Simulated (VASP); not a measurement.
# Ba2TeSe (alpha-NaFeO2 type (invented)) (R-3m) in VASP: single point with PBEsol

Aim: the single point of Ba2TeSe (alpha-NaFeO2 type (invented)) with PBEsol.

All numbers are computed with VASP 6.6.1; they aren't measurements. Logs are shortened: lines on timing, memory, paths and dates and some standing lists are left out, and cuts for length are marked.

### Step 1. The cell of the first run

The structure is trigonal, space group R-3m (No. 166). Conventional cell: a = 4.761 Å, b = 4.761 Å, c = 23.423 Å, α = 90.00°, β = 90.00°, γ = 120.00°. Within 4.3 Å of Se (site symmetry -3m) lie 6 Ba at 3.31 Å. Within 4.5 Å of Te (site symmetry -3m) lie 6 Ba at 3.44 Å. Within 4.3 Å of Ba (site symmetry 3m) lie 3 Se at 3.31 Å and 3 Te at 3.44 Å.

### Step 2. Single point, PBEsol

INCAR reads:

```
SYSTEM = Ba2TeSe
PREC = Accurate ; ENCUT = 520
EDIFF = 1E-6 ; ISMEAR = 0
SIGMA = 0.01 ; LREAL = .FALSE.
LASPH = .TRUE. ; NELM = 60
ALGO = Normal ; ISIF = 2
LWAVE = .FALSE. ; LCHARG = .FALSE.
GGA = PS ; NBANDS = 24
```

KPOINTS reads:

```
Automatic mesh
0
G
  9 9 9
  0 0 0
```

POSCAR reads:

```
Ba2TeSe
1.0
    2.3804877576      1.3743750841      7.8076959389
   -2.3804877576      1.3743750841      7.8076959389
    0.0000000000     -2.7487506589      7.8076958525
Se Te Ba
1 1 2
Direct
    1.0000000000      0.0000000000      0.0000000000
    0.5000000000      0.5000000000      0.5000000000
    0.2549509696      0.2549509696      0.2549509696
    0.7450490304      0.7450490304      0.7450490304
```

Potentials or basis: VASP PAW PBE potentials, release 64 (Se, Te, Ba_sv).

Command:

```bash
cat potpaw_PBE.64/Se/POTCAR potpaw_PBE.64/Te/POTCAR potpaw_PBE.64/Ba_sv/POTCAR > POTCAR
mpirun -np 1 vasp_std > vasp.out
```

OUTCAR:

```text
SYSTEM = Ba2TeSe
   PREC = Accurate
   ENCUT = 520
   EDIFF = 1E-6
   ISMEAR = 0
   LREAL = .FALSE.
   LASPH = .TRUE.
   NELM = 60
   ISIF = 2
   GGA = PS

 ion  position               nearest neighbor table
   1  0.000  0.000  0.000-   4 3.31   4 3.31   3 3.31   3 3.31   4 3.31   3 3.31
   2  0.500  0.500  0.500-   3 3.44   3 3.44   4 3.44   4 3.44   3 3.44   4 3.44
   3  0.255  0.255  0.255-   1 3.31   1 3.31   1 3.31   2 3.44   2 3.44   2 3.44   4 4.59   4 4.59
                             4 4.59
   4  0.745  0.745  0.745-   1 3.31   1 3.31   1 3.31   2 3.44   2 3.44   2 3.44   3 4.59   3 4.59
                             3 4.59

  LATTYP: Found a trigonal (rhomboedric) cell.
 ALAT       =     8.2774237967
 COS(alpha) =     0.8345862841

  Lattice vectors:

 A1 = (   2.3804877576,   1.3743750841,   7.8076959389)
 A2 = (  -2.3804877576,   1.3743750841,   7.8076959389)
 A3 = (   0.0000000000,  -2.7487506589,   7.8076958525)

Analysis of symmetry for initial positions (statically):
=====================================================================
 Subroutine PRICEL returns:
 Original cell was already a primitive cell.

 Routine SETGRP: Setting up the symmetry group for a
 trigonal (rhombohedral) supercell.

 Subroutine GETGRP returns: Found 12 space group operations
 (whereof 12 operations were pure point group operations)
 out of a pool of 12 trial point group operations.

The static configuration has the point symmetry D_3d.

Analysis of symmetry for dynamics (positions and initial velocities):
=====================================================================
 Subroutine PRICEL returns:
 Original cell was already a primitive cell.

 Routine SETGRP: Setting up the symmetry group for a
 trigonal (rhombohedral) supercell.

 Subroutine GETGRP returns: Found 12 space group operations
 (whereof 12 operations were pure point group operations)
 out of a pool of 12 trial point group operations.

The dynamic configuration has the point symmetry D_3d.

 Subroutine INISYM returns: Found 12 space group operations
 (whereof 12 operations are pure point group operations),
 and found     1 'primitive' translations

----------------------------------------------------------------------------------------

                                     Primitive cell

  volume of cell :     153.2659

  direct lattice vectors                    reciprocal lattice vectors
     2.380487758  1.374375084  7.807695939     0.210040988  0.121267220  0.042692922
    -2.380487758  1.374375084  7.807695939    -0.210040988  0.121267220  0.042692922
     0.000000000 -2.748750659  7.807695853     0.000000000 -0.242534443  0.042692914

  length of vectors
     8.277423797  8.277423797  8.277423797     0.246263357  0.246263357  0.246263357

  position of ions in fractional coordinates (direct lattice)
     0.000000000  0.000000000  0.000000000
     0.500000000  0.500000000  0.500000000
     0.254950970  0.254950970  0.254950970
     0.745049030  0.745049030  0.745049030

  ion indices of the primitive-cell ions
   primitive index   ion index
                 1           1
                 2           2
                 3           3
                 4           4

----------------------------------------------------------------------------------------

 KPOINTS: Automatic mesh

Automatic generation of k-mesh.
 Grid dimensions read from file:
 generate k-points for:    9    9    9

 Generating k-lattice:

  Cartesian coordinates                     Fractional coordinates (reciprocal lattice)
     0.023337888  0.013474136  0.004743658     0.111111111  0.000000000  0.000000000
    -0.023337888  0.013474136  0.004743658     0.000000000  0.111111111  0.000000000
     0.000000000 -0.026948271  0.004743657     0.000000000  0.000000000  0.111111111

  Length of vectors
     0.027362595  0.027362595  0.027362595

  Shift w.r.t. Gamma in fractional coordinates (k-lattice)
     0.000000000  0.000000000  0.000000000

 Subroutine IBZKPT returns following result:
 ===========================================

 Found     85 irreducible k-points:

 Following reciprocal coordinates:
            Coordinates               Weight
  0.000000  0.000000  0.000000      1.000000
  0.111111  0.000000  0.000000      6.000000
  0.222222 -0.000000  0.000000      6.000000
  0.333333 -0.000000  0.000000      6.000000
  0.444444 -0.000000  0.000000      6.000000
  0.111111  0.111111  0.000000      6.000000
[... 16 lines left out ...]
 -0.333333  0.333333  0.000000      6.000000
  0.444444  0.444444  0.000000      6.000000
 [... further k-points ...]
   k-points           NKPTS =     85   k-points in BZ     NKDIM =     85   number of bands    NBANDS=     24
   number of dos      NEDOS =    301   number of ions     NIONS =      4
   total plane-waves  NPLWV = 262144
   dimension x,y,z NGX =    64 NGY =   64 NGZ =   64
   dimension x,y,z NGXF=   128 NGYF=  128 NGZF=  128
   ions per type =               1   1   2
   NGX,Y,Z   is equivalent  to a cutoff of  12.85, 12.85, 12.85 a.u.
   NGXF,Y,Z  is equivalent  to a cutoff of  25.71, 25.71, 25.71 a.u.
 SYSTEM =  Ba2TeSe
   PREC   = accura    normal or accurate (medium, high low for compatibility)
   ISTART =      0    job   : 0-new  1-cont  2-samecut
   ICHARG =      2    charge: 1-file 2-atom 10-const
   ISPIN  =      1    spin polarized calculation?
   LNONCOLLINEAR =      F non collinear calculations
   LSORBIT =      F    spin-orbit coupling
   LASPH  =      T    aspherical Exc in radial PAW
   ENCUT  =  520.0 eV  38.22 Ry    6.18 a.u.  15.39 15.39 15.39*2*pi/ulx,y,z
   NELM   =     60;   NELMIN=  2; NELMDL= -5     # of ELM steps
   EDIFF  = 0.1E-05   stopping-criterion for ELM
   LREAL  =      F    real-space projection
   EDIFFG = 0.1E-04   stopping-criterion for IOM
   NSW    =      0    number of steps for IOM
   IBRION =     -1    ionic relax: 0-MD 1-quasi-New 2-CG
   NFREE  =      0    steps in history (QN), initial steepest desc. (CG)
   ISIF   =      2    stress and relaxation
   ISYM   =      2    0-nonsym 1-usesym 2-fastsym
   POTIM  = 0.5000    time-step for ionic-motion
   TEBEG  =    0.0;   TEEND  =   0.0 temperature during run
   PSTRESS=    0.0 pullay stress
   NELECT =      32.0000    total number of electrons
   NUPDOWN=      -1.0000    fix difference up-down
   EMIN   =  10.00;   EMAX   =-10.00  energy-range for DOS
   EFERMI =   0.00;   METHOD = LEGACY
   ISMEAR =     0;   SIGMA  =   0.01  broadening in eV -4-tet -1-fermi 0-gaus
   EFERMI_NEDOS =   21; number of points for ismear=-14 and -15
   IALGO  =     38    algorithm
   IMIX   =      4    mixing-type and parameters
     AMIX     =   0.40;   BMIX     =  1.00
     AMIX_MAG =   1.60;   BMIX_MAG =  1.00
  volume/ion in A,a.u.               =      38.32       258.57
  Fermi-wavevector in a.u.,A,eV,Ry     =   0.971202  1.835306 12.833475  0.943234
  Thomas-Fermi vector in A             =   2.101400
   LORBIT       =      0    0 simple, 1 ext, 2 COOP (PROOUT), +10 PAW based schemes
   GGA     = PS    functional components
   LHFCALC =     F    Hartree Fock is set to
   AEXX    =    0.0000 exact exchange contribution
   IVDW    =     0    specifies the selected vdW correction
   LEPSILON=     F    determine dielectric tensor
   LRPA    =     F    only Hartree local field effects (RPA)
 non-spin polarized calculation
 Gauss-broadening in eV      SIGMA  =   0.01
  energy-cutoff  :      520.00
  volume of cell :      153.27
 maximum number of plane-waves:      4146
 NGX is ok and might be reduce to    64
   NGX = 31   NGY = 31   NGZ = 31

 number of electron      32.0000000 magnetization

 Free energy of the ion-electron system (eV)
  ---------------------------------------------------
  ext. energy  EPLUGINS =         0.00000000
  ---------------------------------------------------
  free energy    TOTEN  =       -19.20890475 eV

  energy without entropy =      -19.20890475  energy(sigma->0) =      -19.20890475

 E-fermi :   2.0723     XC(G=0):  -8.6462

 val. band max:        1.9572374493   @ k =   0.0000   0.0000   0.0000
 cond. band min:       3.4139804521   @ k =  -0.4444  -0.4444   0.1111
 fundamental gap:      1.4567430028
 Fermi energy:         2.0722555997

 k-point     1 :       0.0000    0.0000    0.0000
  band No.  band energies     occupation
      1     -24.8097      2.00000
      2     -24.7841      2.00000
      3     -10.7320      2.00000
      4      -9.9504      2.00000
      5      -9.9504      2.00000
      6      -9.9297      2.00000
[... 16 lines left out ...]
     23       6.4533      0.00000
     24       6.7836      0.00000

 k-point     2 :       0.1111    0.0000    0.0000
  band No.  band energies     occupation
      1     -24.8071      2.00000
      2     -24.7831      2.00000
      3     -10.6948      2.00000
      4     -10.0352      2.00000
      5      -9.9880      2.00000
      6      -9.9593      2.00000
[... 16 lines left out ...]
     23       6.3648      0.00000
     24       6.5849      0.00000

 k-point     3 :       0.2222   -0.0000    0.0000
  band No.  band energies     occupation
      1     -24.8003      2.00000
      2     -24.7807      2.00000
      3     -10.6141      2.00000
      4     -10.2093      2.00000
      5     -10.0792      2.00000
      6      -9.9809      2.00000
[... 16 lines left out ...]
     23       6.4951      0.00000
     24       6.9845      0.00000
[... 514 lines left out ...]
 k-point    23 :      -0.3333    0.3333    0.0000
  band No.  band energies     occupation
      1     -24.7794      2.00000
      2     -24.7794      2.00000
      3     -10.5939      2.00000
      4     -10.3072      2.00000
      5     -10.1680      2.00000
      6     -10.0938      2.00000
[... 16 lines left out ...]
     23       7.7181      0.00000
     24       7.7522      0.00000

 k-point    24 :       0.4444    0.4444    0.0000
  band No.  band energies     occupation
      1     -24.7861      2.00000
      2     -24.7776      2.00000
      3     -10.7312      2.00000
      4     -10.2517      2.00000
      5     -10.0676      2.00000
      6     -10.0547      2.00000
[... 16 lines left out ...]
     23       7.1021      0.00000
     24       7.9080      0.00000

 [... further k-points ...]

------------------------ aborting loop because EDIFF is reached ----------------------------------------

  FORCE on cell =-STRESS in cart. coord.  units (eV):
  Direction    XX          YY          ZZ          XY          YZ          ZX
  --------------------------------------------------------------------------------------
  -------------------------------------------------------------------------------------
  Total        0.4487976      0.4487976      0.4531519      0.0000000     -0.0000000      0.0000000
  in kB        4.6915425      4.6915425      4.7370605      0.0000000     -0.0000000      0.0000000
  external PRESSURE =       4.7067152 kB  Pullay stress =       0.0000000 kB

 VOLUME and BASIS-vectors are now :
 -----------------------------------------------------------------------------
  energy-cutoff  :      520.00
  volume of cell :      153.27
      direct lattice vectors                 reciprocal lattice vectors
     2.380487758  1.374375084  7.807695939     0.210040988  0.121267220  0.042692922
    -2.380487758  1.374375084  7.807695939    -0.210040988  0.121267220  0.042692922
     0.000000000 -2.748750659  7.807695853     0.000000000 -0.242534443  0.042692914

 POSITION                                       TOTAL-FORCE (eV/Angst)
 -----------------------------------------------------------------------------------
      0.00000      0.00000      0.00000         0.000000     -0.000000     -0.000000
      0.00000     -0.00000     11.71154         0.000000     -0.000000      0.000000
      0.00000     -0.00000      5.97174         0.000000      0.000000     -0.002350
      0.00000     -0.00000     17.45135         0.000000     -0.000000      0.002350
 -----------------------------------------------------------------------------------
    total drift:                                0.000000      0.000000      0.000000

  FREE ENERGIE OF THE ION-ELECTRON SYSTEM (eV)
  ---------------------------------------------------
  free  energy   TOTEN  =       -19.2089047543 eV

  energy  without entropy=      -19.2089047543  energy(sigma->0) =      -19.20890475
```

Wall time 15 min (1 thread of AMD EPYC 7R13 (Zen 3), shared host); peak memory 0.72 GiB.

Results:

| Property | Result |
| --- | --- |
| Free energy | -19.2089 eV |
| Pressure | 0.5 GPa |
| Band gap on the k mesh | 1.46 eV (least direct gap 1.80 eV) |

Forces on the atoms (eV/Å):
```
Se   0.000  0.000  0.000
Te   0.000  0.000  0.000
Ba   0.000  0.000 -0.002
Ba   0.000  0.000  0.002
```

Caveat: the PAW data sets were made with another functional, which shifts forces and pressure a little; spin-orbit coupling is left out, which moves the levels of the heavy elements. A k mesh can miss the band edges.
